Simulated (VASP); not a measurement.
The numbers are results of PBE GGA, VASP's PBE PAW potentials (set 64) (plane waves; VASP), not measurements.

VASP input:

**INCAR**
```
ALGO = Normal
EDIFF = 1E-6
ENCUT = 300
GGA = PE
ISIF = 2
ISMEAR = 0
LASPH = .TRUE.
LCHARG = .FALSE.
LMAXMIX = 6
LREAL = .FALSE.
LWAVE = .FALSE.
NELM = 100
PREC = Accurate
SIGMA = 0.05
SYSTEM = WS2
```

**KPOINTS**
```
kpoints
0
Gamma
  10 10 2
0 0 0
```

**POSCAR**
```
WS2
1
    3.1842200000     0.0000000000     0.0000000000
   -1.5921100000     2.7576150000     0.0000000000
    0.0000000000     0.0000000000    12.9782800000
W S
2 4
Direct
  0.3178070000   0.6547090000   0.2454350000
  0.6806490000   0.3453820000   0.7515960000
  0.3432390000   0.6710180000   0.6328610000
  0.6642630000   0.3302890000   0.3689140000
  0.6605740000   0.3329630000   0.1312730000
  0.3334680000   0.6656390000   0.8699220000
```

POTCAR, in this order: W_sv S (PBE.64 set). Program: vasp_std.

The resulting files:

File OSZICAR:
```
       N       E                     dE             d eps       ncg     rms          rms(c)
DAV:   1     0.402926387557E+03    0.40293E+03   -0.22222E+04  7336   0.112E+03
DAV:   2    -0.258833044575E+02   -0.42881E+03   -0.41959E+03  7899   0.358E+02
DAV:   3    -0.493167748788E+02   -0.23433E+02   -0.23298E+02  8061   0.824E+01
DAV:   4    -0.498960921437E+02   -0.57932E+00   -0.57797E+00  7985   0.135E+01
DAV:   5    -0.499127466772E+02   -0.16655E-01   -0.16647E-01  8128   0.223E+00    0.387E+01
DAV:   6    -0.475047839902E+02    0.24080E+01   -0.14167E+01  7434   0.217E+01    0.172E+01
DAV:   7    -0.472759580924E+02    0.22883E+00   -0.32429E+00  7497   0.853E+00    0.652E+00
DAV:   8    -0.471815780201E+02    0.94380E-01   -0.47213E-01  8374   0.418E+00    0.193E+00
DAV:   9    -0.471829856455E+02   -0.14076E-02   -0.54807E-02  8629   0.118E+00    0.910E-01
DAV:  10    -0.471810065868E+02    0.19791E-02   -0.15711E-02  8384   0.785E-01    0.236E-01
DAV:  11    -0.471812864604E+02   -0.27987E-03   -0.13081E-03  7958   0.218E-01    0.113E-01
DAV:  12    -0.471812546724E+02    0.31788E-04   -0.24737E-04  8269   0.101E-01    0.320E-02
DAV:  13    -0.471812842264E+02   -0.29554E-04   -0.42704E-05  7802   0.354E-02    0.947E-03
DAV:  14    -0.471812914691E+02   -0.72427E-05   -0.92911E-06  6974   0.154E-02    0.577E-03
DAV:  15    -0.471812926108E+02   -0.11417E-05   -0.11135E-06  5540   0.580E-03    0.435E-03
DAV:  16    -0.471812928514E+02   -0.24065E-06   -0.24258E-07  5310   0.275E-03
   1 F= -.47181293E+02 E0= -.47181293E+02  d E =-.245326E-35
```

### OUTCAR
```
------------------------ aborting loop because EDIFF is reached ----------------------------------------
  FORCE on cell =-STRESS in cart. coord.  units (eV):
  Direction    XX          YY          ZZ          XY          YZ          ZX
  --------------------------------------------------------------------------------------
  Total        2.0654264      1.1093388      4.2473088      0.2273624      0.4346354      0.1942349
  in kB       29.0379849     15.5962766     59.7132319      3.1965047      6.1105716      2.7307636
  external PRESSURE =      34.7824978 kB  Pullay stress =       0.0000000 kB
  volume of cell :      113.96
      direct lattice vectors                 reciprocal lattice vectors
     3.184220000  0.000000000  0.000000000     0.314048652  0.181316101  0.000000000
    -1.592110000  2.757615000  0.000000000     0.000000000  0.362632202  0.000000000
     0.000000000  0.000000000 12.978280000     0.000000000  0.000000000  0.077051813
 POSITION                                       TOTAL-FORCE (eV/Angst)
 -----------------------------------------------------------------------------------
     -0.03040      1.80544      3.18532         0.418242      0.638664      2.030603
      1.61745      0.95243      9.75442        -0.277937     -0.638984     -0.113881
      0.02461      1.85041      8.21345         0.010181      0.239177     -0.628952
      1.58930      0.91081      4.78787        -0.262655     -0.241347     -0.345623
      1.57330      0.91818      1.70370        -0.151731     -0.394115     -1.674386
      0.00206      1.83558     11.29009         0.263900      0.396605      0.732239
 -----------------------------------------------------------------------------------
    total drift:                               -0.000074      0.000013      0.000100
  FREE ENERGIE OF THE ION-ELECTRON SYSTEM (eV)
  ---------------------------------------------------
  free  energy   TOTEN  =       -47.1812928514 eV

  energy  without entropy=      -47.1812928514  energy(sigma->0) =      -47.18129285
```
(Selected blocks of OUTCAR.)

At this cut-off the stress carries a Pulay error, which pulls relaxed volumes low.

The structure comes from a computed database's WS2 entry; how it stands against other phases isn't given here. The cell was not relaxed at this level, atoms are displaced from their ideal sites.
